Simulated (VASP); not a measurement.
A convergence study with VASP on HgS (zinc blende): one setting is varied, all else stays as given below, so the limit is that of these other settings. The cell's lengths are 1 % over those of the tabulated start and one atom is moved, so it is off equilibrium.

```xyz
2
Lattice="0.0000 2.9543 2.9543 2.9543 0.0000 2.9543 2.9543 2.9543 0.0000" Properties=species:S:1:pos:R:3 pbc="T T T"
Hg     0.0000     0.0000     0.0000
S      1.5377     1.4771     1.4771
```

Level of theory: PBE GGA, VASP's PBE PAW potentials (set 64) (plane waves; VASP). The tightest run used: 1000 eV cut-off, 9×9×9 Γ-centred mesh, Gaussian smearing of 0.050 eV, potentials Hg S.

Gaps are read on the run's mesh, which can miss a band edge.

Task: The settings run are ENCUT = 150; ENCUT = 200; ENCUT = 250; ENCUT = 300; ENCUT = 350; ENCUT = 400; ENCUT = 450; ENCUT = 500; ENCUT = 550; ENCUT = 600; ENCUT = 650; ENCUT = 700; ENCUT = 750; ENCUT = 800; ENCUT = 850; ENCUT = 1000. From which on does the energy per atom stay within 0.002 eV/atom of the tightest run?

Result: From ENCUT = 350 on: it is off by 0.0015 there and by no more than 0.002 in any finer run, while ENCUT = 300 is off by 0.0032.
| setting | E (eV/atom) | pressure (GPa) | gap on the mesh (eV) | plane waves | difference judged (eV/atom) |
|---|---|---|---|---|---|
| ENCUT = 150 | -1.2321 | -110.35 | 0.033 | 221 | 1.0330 |
| ENCUT = 200 | -2.1979 | -10.76 | 0.020 | 338 | 0.0671 |
| ENCUT = 250 | -2.2591 | 1.95 | 0.017 | 483 | 0.0060 |
| ENCUT = 300 | -2.2619 | 2.26 | 0.017 | 620 | 0.0032 |
| ENCUT = 350 | -2.2635 | 2.42 | 0.017 | 779 | 0.0015 |
| ENCUT = 400 | -2.2649 | 2.70 | 0.017 | 954 | 0.0002 |
| ENCUT = 450 | -2.2650 | 2.74 | 0.017 | 1139 | 0.0000 |
| ENCUT = 500 | -2.2649 | 2.70 | 0.017 | 1363 | 0.0001 |
| ENCUT = 550 | -2.2649 | 2.71 | 0.017 | 1528 | 0.0001 |
| ENCUT = 600 | -2.2651 | 2.75 | 0.017 | 1759 | 0.0000 |
| ENCUT = 650 | -2.2651 | 2.76 | 0.017 | 1964 | 0.0001 |
| ENCUT = 700 | -2.2651 | 2.76 | 0.017 | 2185 | 0.0001 |
| ENCUT = 750 | -2.2651 | 2.75 | 0.017 | 2424 | 0.0000 |
| ENCUT = 800 | -2.2651 | 2.75 | 0.017 | 2685 | 0.0001 |
| ENCUT = 850 | -2.2651 | 2.75 | 0.017 | 2913 | 0.0000 |
| ENCUT = 1000 | -2.2651 | 2.76 | 0.017 | 3719 | 0.0000 |

Left out are rungs that failed or repeat a setting and relaxations that didn't move; long series are thinned to 24 rows.

The compound is HgS in the zinc blende structure, metacinnabar; cinnabar is the stable form. The cell was not relaxed at this level, it is distorted from the ideal structure.
